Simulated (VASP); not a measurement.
# Initial- and final-state core-level shifts of TaAu4

Aim: how the core levels of TaAu4 differ from atom to atom, with and without the screening of the hole.

Method: PBEsol; plane waves and PAW (Au, Ta_pv), in the first sound run; inputs show where later runs differ, in VASP 6.6.1.

**1. The starting structure**

The cell holds 20 atoms: 16 Au and 4 Ta. Its edges and angles: a = 6.620 Å, b = 5.733 Å, c = 23.362 Å, α = 90.0°, β = 90.0°, γ = 54.7°. It derives from Ta. Overlayer: added Au, how two layers, both faces. Regions: layer 1, 4 atoms (4 Au); layer 2, 4 atoms (4 Au); layer 3, 4 atoms (4 Ta); other layers, 8 atoms (8 Au). Vacuum lies along c.

**2. Relaxation**

The free atoms are relaxed first inside the given cell, which is kept (ISIF = 0), since core levels depend on the positions.

Contents of INCAR:

```
SYSTEM = TaAu4
PREC = Normal
ENCUT = 330
EDIFF = 1E-05
NELM = 100
ISMEAR = 0
SIGMA = 0.1
LREAL = Auto
ALGO = Fast
GGA = PS
NBANDS = 136
LASPH = .TRUE.
LWAVE = .FALSE.
LCHARG = .FALSE.
KPAR = 2
NCORE = 4
IBRION = 2
NSW = 50
ISIF = 0
EDIFFG = -0.05
```

Contents of POSCAR:

```
TaAu4
1.0
    6.6200000000      0.0000000000      0.0000000000
    3.3100000000      4.6810468915      0.0000000000
    0.0000000000      0.0000000000     23.3620937829
Au Ta
16 4
Selective dynamics
Direct
    0.0000000000      0.0000000000      0.7003693220  T T T
    0.5000000000      0.0000000000      0.7003693220  T T T
    0.0000000000      0.5000000000      0.7003693220  T T T
    0.5000000000      0.5000000000      0.7003693220  T T T
    0.7500000000      0.5000000000      0.6001846610  T T T
    0.2500000000      0.5000000000      0.6001846610  T T T
    0.7500000000      0.0000000000      0.6001846610  T T T
    0.2500000000      0.0000000000      0.6001846610  T T T
    0.7500000000      0.5000000000      0.3998153390  T T T
    0.2500000000      0.5000000000      0.3998153390  T T T
    0.7500000000      0.0000000000      0.3998153390  T T T
    0.2500000000      0.0000000000      0.3998153390  T T T
    0.0000000000      0.0000000000      0.2996306780  T T T
    0.5000000000      0.0000000000      0.2996306780  T T T
    0.0000000000      0.5000000000      0.2996306780  T T T
    0.5000000000      0.5000000000      0.2996306780  T T T
    0.0000000000      0.0000000000      0.5000000000  F F F
    0.5000000000      0.0000000000      0.5000000000  F F F
    0.0000000000      0.5000000000      0.5000000000  F F F
    0.5000000000      0.5000000000      0.5000000000  F F F
```

Contents of KPOINTS:

```
Automatic mesh
0
Gamma
4 4 1
0 0 0
```

The projector-augmented-wave data sets are Au and Ta_pv (PBE family, release 64).

Command:

```bash
$ mpirun -np 8 vasp_std
```

Log:

```text
[banner, memory and clock lines left out]
running    8 mpi-ranks, on    1 nodes
 distrk:  each k-point on    4 cores,    2 groups
 distr:  one band on    4 cores,    1 groups

 POSCAR found type information on POSCAR AuTa
 POSCAR found :  2 types and      20 ions
|                                                                             |
|               ----> ADVICE to this user running VASP <----                  |
|                                                                             |
|     You enforced a specific xc type in the INCAR file but a different       |
|     [... a line on the potential file left out ...]
|     I HOPE YOU KNOW WHAT YOU ARE DOING!                                     |
|                                                                             |

 LDA part: xc-table for (Slater+PW92), standard interpolation
 POSCAR, INCAR and KPOINTS ok, starting setup
 FFT: planning ... GRIDC
 FFT: planning ... GRID_SOFT
 FFT: planning ... GRID
 WAVECAR not read
 entering main loop
       N       E                     dE             d eps       ncg     rms          rms(c)
DAV:   1     0.124020567617E+04    0.12402E+04   -0.85901E+04  2128   0.102E+03
DAV:   2    -0.500277118195E+02   -0.12902E+04   -0.12296E+04  2144   0.276E+02
DAV:   3    -0.116927555449E+03   -0.66900E+02   -0.63533E+02  2208   0.561E+01
DAV:   4    -0.119229346068E+03   -0.23018E+01   -0.22696E+01  2464   0.991E+00
DAV:   5    -0.119288147230E+03   -0.58801E-01   -0.58718E-01  2232   0.158E+00    0.380E+01
RMM:   6    -0.113955480585E+03    0.53327E+01   -0.36760E+01  1917   0.150E+01    0.259E+01
RMM:   7    -0.114004460214E+03   -0.48980E-01   -0.13381E+01  1946   0.730E+00    0.154E+01
RMM:   8    -0.109156367172E+03    0.48481E+01   -0.85321E+00  1921   0.619E+00    0.851E+00
RMM:   9    -0.108450490715E+03    0.70588E+00   -0.11856E+00  1915   0.273E+00    0.282E+00
RMM:  10    -0.108263532394E+03    0.18696E+00   -0.31089E-01  1947   0.130E+00    0.129E+00
RMM:  11    -0.108258437346E+03    0.50950E-02   -0.54219E-02  1949   0.595E-01    0.458E-01
RMM:  12    -0.108257538851E+03    0.89849E-03   -0.11192E-02  1988   0.252E-01    0.208E-01
RMM:  13    -0.108257490635E+03    0.48216E-04   -0.23770E-03  1958   0.107E-01    0.826E-02
RMM:  14    -0.108257490376E+03    0.25874E-06   -0.78500E-04  1951   0.650E-02    0.428E-02
RMM:  15    -0.108257473807E+03    0.16569E-04   -0.20173E-04  1972   0.316E-02    0.272E-02
RMM:  16    -0.108257487223E+03   -0.13416E-04   -0.48667E-05  1429   0.127E-02    0.971E-03
RMM:  17    -0.108257489750E+03   -0.25274E-05   -0.12530E-05  1125   0.809E-03
   1 F= -.10825749E+03 E0= -.10822747E+03  d E =-.108257E+03
 curvature:   0.00 expect dE= 0.000E+00 dE for cont linesearch  0.000E+00
 trial: gam= 0.00000 g(F)=  0.125E+00 g(S)=  0.000E+00 ort = 0.000E+00 (trialstep = 0.100E+01)
 search vector abs. value=  0.125E+00
 bond charge predicted
       N       E                     dE             d eps       ncg     rms          rms(c)
DAV:   1    -0.108337540205E+03   -0.80053E-01   -0.38154E+01  2016   0.129E+01    0.713E-01
RMM:   2    -0.108366621797E+03   -0.29082E-01   -0.31568E-01  1917   0.178E+00    0.395E-01
RMM:   3    -0.108370008810E+03   -0.33870E-02   -0.45494E-02  1935   0.665E-01    0.321E-01
RMM:   4    -0.108369054236E+03    0.95457E-03   -0.10387E-02  1971   0.289E-01    0.193E-01
RMM:   5    -0.108368253192E+03    0.80104E-03   -0.29811E-03  1936   0.149E-01    0.951E-02
RMM:   6    -0.108368215224E+03    0.37968E-04   -0.10629E-03  1862   0.897E-02    0.267E-02
RMM:   7    -0.108368186694E+03    0.28530E-04   -0.17201E-04  1829   0.343E-02    0.142E-02
RMM:   8    -0.108368192080E+03   -0.53868E-05   -0.57972E-05  1637   0.170E-02
   2 F= -.10836819E+03 E0= -.10833748E+03  d E =-.110702E+00
[...]
3 F= -.10853082E+03 E0= -.10849758E+03  d E =-.273327E+00
[...]
4 F= -.10853649E+03 E0= -.10850224E+03  d E =-.278998E+00
[...]
5 F= -.10863566E+03 E0= -.10859765E+03  d E =-.991708E-01
[...]
6 F= -.10873714E+03 E0= -.10869366E+03  d E =-.200656E+00
[...]
7 F= -.10869445E+03 E0= -.10864865E+03  d E =-.157963E+00
[...]
8 F= -.10876263E+03 E0= -.10871695E+03  d E =-.226145E+00
 curvature:  -1.16 expect dE=-0.183E-02 dE for cont linesearch -0.117E-03
 ZBRENT: interpolating
 opt :   6.4937  next Energy=  -108.763104 (dE=-0.227E+00)
 bond charge predicted
       N       E                     dE             d eps       ncg     rms          rms(c)
DAV:   1    -0.108760804005E+03    0.18352E-02   -0.24040E+00  1936   0.307E+00    0.147E-01
RMM:   2    -0.108762773438E+03   -0.19694E-02   -0.19490E-02  1824   0.436E-01    0.115E-01
RMM:   3    -0.108763050508E+03   -0.27707E-03   -0.36827E-03  1901   0.182E-01    0.798E-02
RMM:   4    -0.108762985993E+03    0.64515E-04   -0.71187E-04  1853   0.781E-02    0.559E-02
RMM:   5    -0.108762960732E+03    0.25261E-04   -0.29850E-04  1809   0.468E-02    0.141E-02
RMM:   6    -0.108762960064E+03    0.66792E-06   -0.39650E-05  1432   0.181E-02
   9 F= -.10876296E+03 E0= -.10871711E+03  d E =-.226473E+00
 curvature:  -4.66 expect dE=-0.439E-02 dE for cont linesearch -0.250E-03
 trial: gam=-0.03586 g(F)=  0.941E-03 g(S)=  0.000E+00 ort =-0.236E-02 (trialstep = 0.265E+01)
 search vector abs. value=  0.124E-02
 reached required accuracy - stopping structural energy minimisation
```

Elapsed: 6.3 min, on 8 MPI ranks of AMD EPYC 7R43, shared host; peak memory 1.6 GiB.

The logs omit lines about the potential files and the build; timing stands in the text.

OUTCAR, selected parts (step 2):

```text
ion  position               nearest neighbor table
   1  0.000  0.000  0.700-   3 2.87   3 2.87   4 2.87   4 2.87   8 2.87   7 2.87   2 3.31   2 3.31
                             5 3.31   6 3.31
   2  0.500  0.000  0.700-   4 2.87   3 2.87   4 2.87   3 2.87   8 2.87   7 2.87   1 3.31   1 3.31
                             6 3.31   5 3.31
   3  0.000  0.500  0.700-   1 2.87   1 2.87   2 2.87   2 2.87   6 2.87   5 2.87   4 3.31   4 3.31
                             7 3.31   8 3.31
   4  0.500  0.500  0.700-   2 2.87   1 2.87   2 2.87   1 2.87   6 2.87   5 2.87   3 3.31   3 3.31
                             8 3.31   7 3.31
   5  0.750  0.500  0.600-   7 2.87   7 2.87   8 2.87   8 2.87  20 2.87   4 2.87   3 2.87  19 2.87
                             6 3.31   6 3.31  18 3.31  17 3.31   1 3.31   2 3.31
   6  0.250  0.500  0.600-   8 2.87   7 2.87   8 2.87   7 2.87  20 2.87   4 2.87   3 2.87  19 2.87
                             5 3.31   5 3.31  17 3.31  18 3.31   2 3.31   1 3.31
   7  0.750  0.000  0.600-   5 2.87   5 2.87   6 2.87   6 2.87  18 2.87   2 2.87   1 2.87  17 2.87
                             8 3.31   8 3.31  20 3.31  19 3.31   3 3.31   4 3.31
   8  0.250  0.000  0.600-   6 2.87   5 2.87   6 2.87   5 2.87  18 2.87   2 2.87   1 2.87  17 2.87
                             7 3.31   7 3.31  19 3.31  20 3.31   4 3.31   3 3.31
   9  0.750  0.500  0.400-  11 2.87  11 2.87  12 2.87  12 2.87  20 2.87  15 2.87  16 2.87  19 2.87
                            10 3.31  10 3.31  13 3.31  17 3.31  14 3.31  18 3.31
  10  0.250  0.500  0.400-  12 2.87  11 2.87  12 2.87  11 2.87  20 2.87  15 2.87  16 2.87  19 2.87
                             9 3.31   9 3.31  14 3.31  18 3.31  13 3.31  17 3.31
  11  0.750  0.000  0.400-   9 2.87   9 2.87  10 2.87  10 2.87  18 2.87  13 2.87  14 2.87  17 2.87
                            12 3.31  12 3.31  15 3.31  19 3.31  16 3.31  20 3.31
  12  0.250  0.000  0.400-  10 2.87   9 2.87  10 2.87   9 2.87  18 2.87  13 2.87  14 2.87  17 2.87
                            11 3.31  11 3.31  16 3.31  20 3.31  15 3.31  19 3.31
  13  0.000  0.000  0.300-  15 2.87  15 2.87  16 2.87  16 2.87  11 2.87  12 2.87  14 3.31  14 3.31
                             9 3.31  10 3.31
  14  0.500  0.000  0.300-  16 2.87  15 2.87  16 2.87  15 2.87  11 2.87  12 2.87  13 3.31  13 3.31
                            10 3.31   9 3.31
  15  0.000  0.500  0.300-  13 2.87  13 2.87  14 2.87  14 2.87   9 2.87  10 2.87  16 3.31  16 3.31
                            11 3.31  12 3.31
  16  0.500  0.500  0.300-  14 2.87  13 2.87  14 2.87  13 2.87   9 2.87  10 2.87  15 3.31  15 3.31
                            12 3.31  11 3.31
  17  0.000  0.000  0.500-  19 2.87  19 2.87  20 2.87  20 2.87   7 2.87   8 2.87  11 2.87  12 2.87
                            18 3.31  18 3.31   5 3.31   9 3.31   6 3.31  10 3.31
  18  0.500  0.000  0.500-  20 2.87  19 2.87  20 2.87  19 2.87   7 2.87   8 2.87  11 2.87  12 2.87
                            17 3.31  17 3.31   6 3.31  10 3.31   5 3.31   9 3.31
  19  0.000  0.500  0.500-  17 2.87  17 2.87  18 2.87  18 2.87   5 2.87   6 2.87   9 2.87  10 2.87
                            20 3.31  20 3.31   7 3.31  11 3.31   8 3.31  12 3.31
  20  0.500  0.500  0.500-  18 2.87  17 2.87  18 2.87  17 2.87   5 2.87   6 2.87   9 2.87  10 2.87
                            19 3.31  19 3.31   8 3.31  12 3.31   7 3.31  11 3.31

  LATTYP: Found a base centered orthorhombic cell.
 ALAT       =     6.6200000000
 B/A-ratio  =     1.4142135624
 C/A-ratio  =     3.5290171877

 Subroutine GETGRP returns: Found  8 space group operations
 (whereof  8 operations were pure point group operations)

The static configuration has the point symmetry D_2h.

 Found      7 irreducible k-points:

   k-points           NKPTS =      7   k-points in BZ     NKDIM =      7   number of bands    NBANDS=    136

   dimension x,y,z NGX =    30 NGY =   28 NGZ =  108
   dimension x,y,z NGXF=    60 NGYF=   56 NGZF=  216

   ENCUT  =  330.0 eV  24.25 Ry    4.92 a.u.   9.81  8.49 34.60*2*pi/ulx,y,z

   NELECT =     220.0000    total number of electrons

 k-points in reciprocal lattice and weights: Automatic mesh
   0.00000000  0.00000000  0.00000000       0.062
   0.25000000  0.00000000  0.00000000       0.250
   0.50000000  0.00000000  0.00000000       0.125
   0.00000000  0.25000000  0.00000000       0.125
   0.50000000  0.25000000  0.00000000       0.125
  -0.25000000  0.25000000  0.00000000       0.250
   0.00000000  0.50000000  0.00000000       0.062

 average (electrostatic) potential at core
       1 -71.3488       2 -71.3488       3 -71.3488       4 -71.3488       5 -72.3215
       6 -72.3215       7 -72.3215       8 -72.3215       9 -72.3215      10 -72.3215
      11 -72.3215      12 -72.3215      13 -71.3488      14 -71.3488      15 -71.3488
      16 -71.3488      17 -41.2576      18 -41.2576      19 -41.2576      20 -41.2576

 E-fermi :   1.6177

 k-point     1 :       0.0000    0.0000    0.0000
  band No.  band energies     occupation
    ...
    106       0.8130      2.00000
    107       1.4240      1.99383
    108       1.4241      1.99381
    109       1.5971      1.22886
    110       1.6124      1.05943
    111       1.7173      0.15904
    112       1.7173      0.15900
    113       1.7853      0.01779
    114       1.7854      0.01771
    115       1.8347      0.00215
    ...

 k-point     2 :       0.2500    0.0000    0.0000
  band No.  band energies     occupation
    ...
    106       0.5853      2.00000
    107       0.6133      2.00000
    108       0.9962      2.00000
    109       1.4584      1.97569
    110       1.5843      1.36323
    111       1.6809      0.37107
    112       2.2927      0.00000
    113       2.3430      0.00000
    114       2.4139      0.00000
    115       2.4431      0.00000
    ...

 k-point     3 :       0.5000    0.0000    0.0000
  band No.  band energies     occupation
    ...
    106       0.7236      2.00000
    107       0.9359      2.00000
    108       0.9359      2.00000
    109       1.6433      0.71707
    110       1.6433      0.71707
    111       1.8197      0.00429
    112       1.8197      0.00429
    113       2.2471      0.00000
    114       2.2471      0.00000
    115       2.6982      0.00000
    ...

  energy-cutoff  :      330.00
  volume of cell :      723.96
      direct lattice vectors                 reciprocal lattice vectors
     6.620000000  0.000000000  0.000000000     0.151057402 -0.106813713  0.000000000
     3.310000000  4.681046892  0.000000000     0.000000000  0.213627426  0.000000000
     0.000000000  0.000000000 23.362093783     0.000000000  0.000000000  0.042804383

 POSITION                                       TOTAL-FORCE (eV/Angst)
 -----------------------------------------------------------------------------------
      0.00000      0.00000     16.15615        -0.000000     -0.000000      0.000637
      3.31000      0.00000     16.15615        -0.000000     -0.000000      0.000637
      8.27500      2.34052     16.15615        -0.000000      0.000000      0.000637
      4.96500      2.34052     16.15615         0.000000      0.000000      0.000637
      6.62000      2.34052     13.87343        -0.000000      0.000000      0.049374
      3.31000      2.34052     13.87343        -0.000000     -0.000000      0.049374
      4.96500      0.00000     13.87343         0.000000     -0.000000      0.049374
      1.65500      0.00000     13.87343        -0.000000      0.000000      0.049374
      6.62000      2.34052      9.48867         0.000000     -0.000000     -0.049374
      3.31000      2.34052      9.48867        -0.000000      0.000000     -0.049374
      4.96500      0.00000      9.48867         0.000000      0.000000     -0.049374
      1.65500      0.00000      9.48867         0.000000      0.000000     -0.049374
      6.62000      0.00000      7.20595        -0.000000      0.000000     -0.000637
      3.31000      0.00000      7.20595        -0.000000      0.000000     -0.000637
      1.65500      2.34052      7.20595         0.000000     -0.000000     -0.000637
      4.96500      2.34052      7.20595        -0.000000      0.000000     -0.000637
      0.00000      0.00000     11.68105         0.000000     -0.000000     -0.000000
      3.31000      0.00000     11.68105         0.000000     -0.000000     -0.000000
      1.65500      2.34052     11.68105         0.000000     -0.000000     -0.000000
      4.96500      2.34052     11.68105         0.000000     -0.000000     -0.000000
 -----------------------------------------------------------------------------------
    total drift:                                0.000000      0.000000     -0.000000

  FREE ENERGIE OF THE ION-ELECTRON SYSTEM (eV)
  ---------------------------------------------------
  free  energy   TOTEN  =      -108.7629600641 eV

  energy  without entropy=     -108.6712689614  energy(sigma->0) =     -108.71711451

 reached required accuracy - stopping structural energy minimisation

[... 3 further parts left out ...]
```

The PAW data sets were made with PBE, which is usual practice but a small mismatch for other functionals. The run keeps the 8 symmetry operations of its start, so it cannot find a distortion of lower symmetry.

The steps of the relaxation:

| step | energy less that of the first step (eV) | largest force (eV/Å) |
| --- | --- | --- |
| 1 | 0.0000 | 0.5220 |
| 2 | -0.1107 | 0.3642 |
| 3 | -0.2733 | 0.3576 |
| 4 | -0.2790 | 0.3764 |
| 5 | -0.3782 | 0.2954 |
| 6 | -0.4797 | 0.1483 |
| 7 | -0.4370 | 0.2491 |
| 8 | -0.5051 | 0.0566 |
| 9 | -0.5055 | 0.0494 |

The atoms that moved most (Å):

| atom | dx | dy | dz | length |
| --- | --- | --- | --- | --- |
| Au16 | 0.000 | 0.000 | 0.206 | 0.206 |
| Au15 | 0.000 | 0.000 | 0.206 | 0.206 |
| Au14 | 0.000 | 0.000 | 0.206 | 0.206 |
| Au13 | 0.000 | 0.000 | 0.206 | 0.206 |
| Au1 | 0.000 | 0.000 | -0.206 | 0.206 |
| Au2 | 0.000 | 0.000 | -0.206 | 0.206 |
| Au3 | 0.000 | 0.000 | -0.206 | 0.206 |
| Au4 | 0.000 | 0.000 | -0.206 | 0.206 |

Final coordinates:

```xyz
20
Lattice="6.6200 0.0000 0.0000 3.3100 4.6810 0.0000 0.0000 0.0000 23.3621" Properties=species:S:1:pos:R:3
Au    0.0000    0.0000   16.1561
Au    3.3100    0.0000   16.1561
Au    1.6550    2.3405   16.1561
Au    4.9650    2.3405   16.1561
Au    6.6200    2.3405   13.8734
Au    3.3100    2.3405   13.8734
Au    4.9650    0.0000   13.8734
Au    1.6550    0.0000   13.8734
Au    6.6200    2.3405    9.4887
Au    3.3100    2.3405    9.4887
Au    4.9650    0.0000    9.4887
Au    1.6550    0.0000    9.4887
Au    0.0000    0.0000    7.2059
Au    3.3100    0.0000    7.2059
Au    1.6550    2.3405    7.2059
Au    4.9650    2.3405    7.2059
Ta    0.0000    0.0000   11.6810
Ta    3.3100    0.0000   11.6810
Ta    1.6550    2.3405   11.6810
Ta    4.9650    2.3405   11.6810
```

Numbers from this step:

```
free energy (TOTEN)     : -108.7630 eV
energy at zero smearing : -108.7171 eV
Fermi energy            : 1.618 eV
```

The forces on the free atoms are under 0.05 eV/Å.

(Continued in part 2 of 3.)

[Lines on the potential files, build, host, timing and source positions are cut from VASP's logs without a mark.]

[Logs are printed without paths, hosts, clocks, repeated set-up lines and the standing remarks that a program may print on its own settings, such as how far it seeks lower states.]

[Hosts, paths, dates, database ids (printed as entryN), source tags and the programs' standing remarks are cut or masked in the printed files.]
